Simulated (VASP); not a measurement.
Method: revPBE GGA, VASP's PBE PAW potentials (set 64) (plane waves; VASP 6.6.1).

VASP ran on this input.

**INCAR**
```
SYSTEM = TiSe2
PREC = Accurate; ENCUT = 520; LREAL = .FALSE.
LASPH = .TRUE.; ICHARG = 11
EDIFF = 1E-7; NELM = 100; ALGO = Normal
LMAXMIX = 4
ISMEAR = 0; SIGMA = 0.05
GGA = RE
LWAVE = .FALSE.; LCHARG = .FALSE.; LORBIT = 11
```

KPOINTS:
```
k-points along high-symmetry lines
10
Line-mode
Reciprocal
  0.000000   0.000000   0.000000 ! GAMMA
  0.500000  -0.000000   0.000000 ! M

  0.500000  -0.000000   0.000000 ! M
  0.333333   0.333333   0.000000 ! K

  0.333333   0.333333   0.000000 ! K
  0.000000   0.000000   0.000000 ! GAMMA

  0.000000   0.000000   0.000000 ! GAMMA
  0.000000   0.000000   0.500000 ! A

  0.000000   0.000000   0.500000 ! A
  0.500000  -0.000000   0.500000 ! L

  0.500000  -0.000000   0.500000 ! L
  0.333333   0.333333   0.500000 ! H

  0.333333   0.333333   0.500000 ! H
  0.000000   0.000000   0.500000 ! A

  0.500000  -0.000000   0.500000 ! L
  0.500000  -0.000000   0.000000 ! M

  0.333333   0.333333   0.500000 ! H
  0.333333   0.333333   0.000000 ! K
```

**POSCAR**
```
TiSe2
1
    1.7879130036    -3.0967562344     0.0000000000
    1.7879130036     3.0967562344    -0.0000000000
    0.0000000000     0.0000000000     8.0349422971
Ti Se
1 2
Direct
  0.0000000000   0.0000000000   0.0000000000
  0.3333330000   0.6666670000   0.1927345020
  0.6666670000   0.3333330000   0.8072654980
```

POTCAR, in this order: Ti_sv Se (PBE.64 set). Program: vasp_std. Read from the step before: CHGCAR.

Output

File OSZICAR:
```
       N       E                     dE             d eps       ncg     rms          rms(c)
DAV:   1     0.187225629217E+03    0.18723E+03   -0.11648E+04  2920   0.139E+03
DAV:   2     0.295657014750E+00   -0.18693E+03   -0.18524E+03  3520   0.340E+02
DAV:   3    -0.160433443666E+02   -0.16339E+02   -0.16073E+02  4760   0.965E+01
DAV:   4    -0.166035001642E+02   -0.56016E+00   -0.55969E+00  3512   0.174E+01
DAV:   5    -0.166362386050E+02   -0.32738E-01   -0.32720E-01  4416   0.308E+00
DAV:   6    -0.166365673971E+02   -0.32879E-03   -0.32878E-03  3608   0.325E-01
DAV:   7    -0.166365763599E+02   -0.89628E-05   -0.89627E-05  4520   0.447E-02
DAV:   8    -0.166365764628E+02   -0.10292E-06   -0.10305E-06  3688   0.500E-03
DAV:   9    -0.166365764659E+02   -0.30300E-08   -0.28679E-08  3264   0.750E-04
   1 F= -.16636576E+02 E0= -.16635042E+02  d E =-.306865E-02
```

### OUTCAR
```
 val. band max:        2.3686416703   @ k =   0.4630   0.0741   0.0000

 cond. band min:       2.4626618819   @ k =   0.2222   0.0000   0.0000



 k-point     1 :       0.0000    0.0000    0.0000
  band No.  band energies     occupation
      1     -55.7479      2.00000
      2     -31.9080      2.00000
      3     -31.8962      2.00000
      4     -31.8962      2.00000
      5     -11.3768      2.00000
      6     -10.4714      2.00000
      7      -2.3018      2.00000
      8      -0.0802      2.00000
      9      -0.0802      2.00000
     10       0.9773      2.00000
     11       2.5074      0.08631
     12       2.5074      0.08627
     13       2.5390      0.00906
     14       2.5390      0.00905
     15       2.8711      0.00000
     16       5.4633      0.00000

 k-point     2 :       0.0556    0.0000    0.0000
  band No.  band energies     occupation
      1     -55.7477      2.00000
      2     -31.9075      2.00000
      3     -31.8984      2.00000
      4     -31.8967      2.00000
      5     -11.3461      2.00000
      6     -10.4575      2.00000
      7      -2.2631      2.00000
      8      -0.2151      2.00000
      9      -0.0714      2.00000
     10       1.0783      2.00000
     11       2.0213      2.00000
     12       2.1798      2.00000
     13       2.6723      0.00000
     14       2.8501      0.00000
     15       3.0225      0.00000
     16       5.2910      0.00000

 k-point     3 :       0.1111    0.0000    0.0000
  band No.  band energies     occupation
      1     -55.7472      2.00000
      2     -31.9062      2.00000
      3     -31.9048      2.00000
      4     -31.8982      2.00000
      5     -11.2557      2.00000
      6     -10.4170      2.00000
      7      -2.1493      2.00000
      8      -0.5077      2.00000
      9      -0.0485      2.00000
     10       1.2457      2.00000
     11       1.3346      2.00000
     12       1.8476      2.00000
     13       2.6439      0.00000
     14       3.1298      0.00000
...
```

The density is held fixed in this step, so its total energy and stress have no physical meaning. Without a dispersion term in the relaxation, distances and binding between the weakly bound layers, chains or molecules are unreliable, and so is what depends on them.

The compound is TiSe2 in the 1T layered structure. It was relaxed first, which changed the volume by +36 %.
